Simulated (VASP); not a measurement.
Given:

```xyz
2
Lattice="0.0000 2.6368 2.6368 2.6368 0.0000 2.6368 2.6368 2.6368 0.0000" Properties=species:S:1:pos:R:3 pbc="T T T"
Li     0.0000     0.0000     0.0000
Cl     2.6368     2.6368     2.6368
```

Computed with RPA correlation on PBE orbitals, VASP's PBE PAW potentials (set 64) (plane waves; VASP). Settings: PREC = Normal, 500 eV cut-off, 4×4×4 Γ-centred mesh, Gaussian smearing of 0.010 eV, potentials Li_sv_GW Cl_GW.

The mesh is coarse, so the correlation energy is not converged in k-points.

Question: The job: LiCl (rock salt), 2 atoms, RPA@PBE, RPA step (950 bands), 500 eV, 4×4×4 Γ-centred mesh. Roughly how much core time does it take on a busy server core?

Answer: About 30 core-minutes (one run on a shared machine, a rough figure). It had 8 irreducible k-points, 950 bands, up to 950 plane waves and 0 electronic steps.

The compound is LiCl in the rock salt structure. This cell is one point of a volume scan, at 1.08 of the reference volume. The k-mesh is coarse (spacing up to 0.52 per Å, 2π included), so the numbers may not be converged in it.
